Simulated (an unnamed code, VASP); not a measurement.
**One calculation of TaSO, two programs**

```xyz
3
Lattice="3.1804 0.0000 0.0000 -1.5902 2.7543 0.0000 0.0000 0.0000 32.0000" Properties=species:S:1:pos:R:3 pbc="T T T"
Ta    0.0000    0.0000   16.1920
O     0.0000    1.8362   17.2316
S     1.5902    0.9181   14.5763
```

The cell was built by a generator and needn't be a form met in nature.

Alike in both runs: functional PBE; dispersion D3(BJ); k mesh 15 × 15 × 1; occupations gaussian, width 0.1 eV; no spin polarisation.

The unnamed code relaxed the structure, and its values are those at the end. VASP's run is a single point on that final structure, the one shown.

|  | VASP | unnamed code |
| --- | --- | --- |
| version | VASP 6.6.1 | unnamed code |
| potentials or method | VASP PAW PBE potentials, release 64 (Ta_pv, O, S) | scalar-relativistic, plane waves, PAW |
| plane-wave cutoff (eV) | 520 | 420 |
| valence electrons in the cell | 23 | 25 |

The unnamed code gave:

| Item | Value |
| --- | --- |
| gap on the k mesh at the Fermi level (eV) | none |
| rms of the force components (eV/Å) | 0.000 |

Problem. What did VASP give for the same quantities?

Solution. gap on the k mesh at the Fermi level (eV): none; rms of the force components (eV/Å): 0.019.

A gap of «none» marks a metal or a gap that the smearing closes. The two sets of potentials don't hold the same shells in valence.

Caveats: an odd number of electrons without spin polarisation forces a metal; a magnetic or distorted state may lie lower. The runs have no spin-orbit coupling, so splittings on Ta are missing.
